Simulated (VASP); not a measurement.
A convergence study with VASP on CsPbI₃ (space group no. 221 when undisturbed): a few settings are varied, all else stays as given below, so the limit is that of these other settings. One atom is moved off its site, so that forces are finite.

```
CELL_PARAMETERS angstrom
      6.25855     0.00000     0.00000
      0.00000     6.25855     0.00000
      0.00000     0.00000     6.25855
ATOMIC_POSITIONS crystal
  Cs 0.00000 0.00000 0.00799
  Pb 0.50000 0.50000 0.50000
  I  0.50000 0.00000 0.50000
  I  0.00000 0.50000 0.50000
  I  0.50000 0.50000 0.00000
```

Calculation: PBE GGA, VASP's PBE PAW potentials (set 64) (plane waves; VASP). The last row used: 300 eV cut-off, 4×4×4 Γ-centred mesh, Fermi-Dirac smearing of 0.020 eV, potentials Cs_sv Pb_d I.

Unless said otherwise, spin-orbit coupling is left out, though it shifts the bands of the heavy elements here. Gaps are read on the run's mesh, which can miss a band edge.

| setting | E (eV/atom) | pressure (GPa) | gap on the mesh (eV) | irreducible k-points |
|---|---|---|---|---|
| SIGMA = 1.0 | -2.6235 | 2.47 | 1.459 | 18 |
| SIGMA = 0.5 | -2.7568 | 1.30 | 1.326 | 18 |
| SIGMA = 0.2 | -2.7914 | 1.13 | 1.277 | 18 |
| SIGMA = 0.1 | -2.7923 | 1.13 | 1.276 | 18 |
| SIGMA = 0.02 | -2.7923 | 1.13 | 1.276 | 18 |

E is the energy extrapolated to zero smearing, not the free energy, which falls as SIGMA grows. VASP warned of too few bands at SIGMA = 1.0.

Left out are rungs that failed or repeat a setting and relaxations that didn't move; long series are thinned to 24 rows.

The structure is a typed CsPbI3 crystal (space group no. 221). The cell was not relaxed at this level, it is distorted from the ideal structure.
